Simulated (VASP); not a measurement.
Method: optB86b-vdW, VASP's PBE PAW potentials (set 64) (plane waves; VASP).

VASP ran on this input.

**KPOINTS**
```
k-points along high-symmetry lines
15
Line-mode
Reciprocal
  0.000000   0.000000   0.000000 ! GAMMA
  0.000000   0.500000   0.000000 ! X

  0.000000   0.500000   0.000000 ! X
  0.500000   0.500000   0.000000 ! M

  0.500000   0.500000   0.000000 ! M
  0.000000   0.000000   0.000000 ! GAMMA

  0.000000   0.000000   0.000000 ! GAMMA
  0.500000   0.500000   0.500000 ! R

  0.500000   0.500000   0.500000 ! R
  0.000000   0.500000   0.000000 ! X

  0.500000   0.500000   0.500000 ! R
  0.500000   0.500000   0.000000 ! M
```

POSCAR:
```
Cu3Au
1
    3.7497715196     0.0000000000     0.0000000000
   -0.0000000000     3.7497715196     0.0000000000
    0.0000000000    -0.0000000000     3.7497715196
Cu Au
3 1
Direct
  0.0000000000   0.5000000000   0.5000000000
  0.5000000000   0.0000000000   0.5000000000
  0.5000000000   0.5000000000   0.0000000000
  0.0000000000   0.0000000000   0.0000000000
```

INCAR:
```
SYSTEM = Cu3Au
PREC = Accurate
ENCUT = 520
EDIFF = 1E-7
NELM = 100
ALGO = Normal
LREAL = .FALSE.
LASPH = .TRUE.
ISMEAR = 0
SIGMA = 0.05
GGA = MK
PARAM1 = 0.1234
PARAM2 = 1.0
LUSE_VDW = .TRUE.
AGGAC = 0.0
LMAXMIX = 6
LWAVE = .FALSE.
LCHARG = .FALSE.
LORBIT = 11
ICHARG = 11
```

POTCAR, in this order: Cu Au (PBE.64 set). Program: vasp_std. Read from the step before: CHGCAR.

What VASP printed:

OSZICAR:
```
       N       E                     dE             d eps       ncg     rms          rms(c)
DAV:   1     0.372509291189E+03    0.37251E+03   -0.21026E+04  4744   0.279E+03
DAV:   2     0.331225800633E+02   -0.33939E+03   -0.32915E+03  4742   0.456E+02
DAV:   3    -0.933042347817E+00   -0.34056E+02   -0.32612E+02  5438   0.182E+02
DAV:   4    -0.187470371870E+01   -0.94166E+00   -0.93774E+00  5990   0.333E+01
DAV:   5    -0.189239197587E+01   -0.17688E-01   -0.17646E-01  6600   0.349E+00
DAV:   6    -0.189285986608E+01   -0.46789E-03   -0.46785E-03  6662   0.496E-01
DAV:   7    -0.189286914081E+01   -0.92747E-05   -0.92747E-05  6684   0.654E-02
DAV:   8    -0.189286933601E+01   -0.19520E-06   -0.19601E-06  4824   0.867E-03
DAV:   9    -0.189286933829E+01   -0.22801E-08   -0.23979E-08  3052   0.164E-03
   1 F= -.18928693E+01 E0= -.18909486E+01  d E =-.384154E-02
```

File OUTCAR:
```
 val. band max:        7.7085067148   @ k =   0.4286   0.5000   0.4286

 cond. band min:       7.7306900980   @ k =   0.4286   0.4286   0.4286



 k-point     1 :       0.0000    0.0000    0.0000
  band No.  band energies     occupation
      1      -1.4900      2.00000
      2       1.7481      2.00000
      3       1.7481      2.00000
      4       2.5596      2.00000
      5       2.5596      2.00000
      6       2.5596      2.00000
      7       3.5675      2.00000
      8       4.9932      2.00000
      9       4.9932      2.00000
     10       4.9932      2.00000
     11       5.8428      2.00000
     12       5.8428      2.00000
     13       6.4278      2.00000
     14       6.4676      2.00000
     15       6.4676      2.00000
     16       6.5753      2.00000
     17       6.5753      2.00000
     18       6.5753      2.00000
     19       6.7188      2.00000
     20       6.7188      2.00000
     21       6.7188      2.00000
     22       9.4221      0.00000
     23       9.4221      0.00000
     24       9.4221      0.00000
     25      14.0767      0.00000
     26      15.6202      0.00000

 k-point     2 :       0.0000    0.0357    0.0000
  band No.  band energies     occupation
      1      -1.4746      2.00000
      2       1.7539      2.00000
      3       1.7557      2.00000
      4       2.5628      2.00000
      5       2.5634      2.00000
      6       2.5634      2.00000
      7       3.5714      2.00000
      8       4.9891      2.00000
      9       4.9963      2.00000
     10       4.9963      2.00000
     11       5.8376      2.00000
     12       5.8446      2.00000
     13       6.4239      2.00000
     14       6.4610      2.00000
     15       6.4636      2.00000
     16       6.5587      2.00000
     17       6.5587      2.00000
     18       6.5753      2.00000
     19       6.6926      2.00000
     20       6.6926      2.00000
     21       6.7188      2.00000
     22       9.3196      0.00000
     23       9.4725      0.00000
...
```

The density is held fixed in this step, so its total energy and stress have no physical meaning. Unless said otherwise, spin-orbit coupling is left out, though it shifts the bands of the heavy elements here.

The compound is Cu3Au in the L1_2 structure. The cell was not relaxed at this level.
